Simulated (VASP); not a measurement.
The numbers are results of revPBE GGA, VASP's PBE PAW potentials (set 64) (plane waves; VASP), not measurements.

Input for VASP

**POSCAR**
```
HfS2
1
    1.8351281071    -3.1785348984     0.0000000000
    1.8351281071     3.1785348984     0.0000000000
    0.0000000000     0.0000000000     7.8119647111
Hf S
1 2
Direct
  0.0000000000   0.0000000000   0.0000000000
  0.3333330000   0.6666670000   0.1848363478
  0.6666670000   0.3333330000   0.8151636522
```

File KPOINTS:
```
Regular mesh
0
gamma
7 7 3
0 0 0
```

### INCAR
```
SYSTEM = HfS2
PREC = Accurate
ENCUT = 520
EDIFF = 1E-7
NELM = 100
ALGO = Normal
LREAL = .FALSE.
LASPH = .TRUE.
ISMEAR = 0
SIGMA = 0.05
GGA = RE
LMAXMIX = 6
LWAVE = .FALSE.
LCHARG = .FALSE.
ISIF = 4
IBRION = 2
NSW = 30
EDIFFG = -0.01
```

POTCAR, in this order: Hf_pv S (PBE.64 set). Program: vasp_std.

Without a dispersion term in the relaxation, distances and binding between the weakly bound layers, chains or molecules are unreliable, and so is what depends on them.

Question: What does the run give for the energy per atom (σ→0)?

Answer: 
```yaml
energy per atom (σ→0): -7.370 eV/atom
```

File OSZICAR:
```
...
DAV:   9    -0.221094720111E+02    0.15225E-02   -0.30726E-02   902   0.121E+00    0.102E+00
DAV:  10    -0.221093417870E+02    0.13022E-03   -0.35870E-03   775   0.336E-01    0.326E-01
DAV:  11    -0.221092625629E+02    0.79224E-04   -0.95893E-04   826   0.193E-01    0.293E-01
DAV:  12    -0.221092159266E+02    0.46636E-04   -0.98125E-05   848   0.676E-02    0.147E-01
DAV:  13    -0.221091955723E+02    0.20354E-04   -0.28753E-05   838   0.389E-02    0.210E-02
DAV:  14    -0.221091887891E+02    0.67832E-05   -0.73607E-06   873   0.198E-02    0.845E-03
DAV:  15    -0.221091887040E+02    0.85101E-07   -0.22054E-07   747   0.386E-03
   1 F= -.22109189E+02 E0= -.22109189E+02  d E =-.221092E+02
```

The compound is HfS2 in the 1T layered structure. It was relaxed first, which changed the volume by +37 %.
